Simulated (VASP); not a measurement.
An input for Quantum ESPRESSO's pw.x (written as the equivalent of a VASP run, and not itself run):

```
&CONTROL
  calculation = 'vc-relax'
  pseudo_dir = './pseudo'
  outdir = './out'
  tprnfor = .true.
  tstress = .true.
  nstep = 60
  forc_conv_thr = 0.00078
/
&SYSTEM
  ibrav = 0
  nat = 3
  ntyp = 2
  ecutwfc = 70
  occupations = 'smearing'
  smearing = 'gaussian'
  degauss = 0.003675
  input_dft = 'pbesol'
/
&ELECTRONS
  conv_thr = 7.3e-08
  electron_maxstep = 100
/
&IONS
/
&CELL
/
ATOMIC_SPECIES
  Pb 207.200 Pb.upf
  I 126.904 I.upf
CELL_PARAMETERS angstrom
     2.2785000    1.3154930    6.9790000
    -2.2785000    1.3154930    6.9790000
     0.0000000   -2.6309850    6.9790000
ATOMIC_POSITIONS crystal
  Pb   0.0000000  0.0000000  0.0000000
  I    0.2450000  0.2450000  0.2450000
  I    0.7550000  0.7550000  0.7550000
K_POINTS automatic
  5 5 5 0 0 0
```

Translate this input to VASP (INCAR, KPOINTS, POSCAR, choice of POTCAR).

Several could match; the one computed here: 
File KPOINTS:
```
Automatic mesh
0
Gamma
5 5 5
0 0 0
```

### POSCAR
```
PbI2
1
    2.2785000000     1.3154930000     6.9790000000
   -2.2785000000     1.3154930000     6.9790000000
    0.0000000000    -2.6309850000     6.9790000000
Pb I
1 2
Direct
  0.0000000000   0.0000000000   0.0000000000
  0.2450000000   0.2450000000   0.2450000000
  0.7550000000   0.7550000000   0.7550000000
```

**INCAR**
```
# general
SYSTEM =PbI2
PREC   =Accurate
ENCUT  =400
LREAL  =.FALSE.
LASPH  =.TRUE.

# electronic loop
EDIFF  =1E-6
NELM   =100
ALGO   =Normal
LMAXMIX=4

# smearing
ISMEAR =0
SIGMA  =0.05

# functional
GGA    =PS

# ions
IBRION =2
NSW    =60
ISIF   =3
EDIFFG =-0.02

# output
LWAVE  =.FALSE.
LCHARG =.FALSE.
```

POTCAR, in this order: Pb_d I (PBE.64 set). Program: vasp_std.

What does not carry over: the potentials are each code's own (VASP's PAW set, PseudoDojo norm-conserving files in pw.x), so ENCUT and ecutwfc are chosen apart and not converted; conv_thr bounds pw.x's estimated SCF error, while EDIFF bounds the energy change between steps; forc_conv_thr acts on force components and is met together with etot_conv_thr.

The structure comes from a measured PbI2 entry (R-3m) of the Crystallography Open Database, whose conditions weren't checked. This run relaxes it. Symmetry was kept, so distortions that lower it aren't found. The start is the result of an earlier pass.
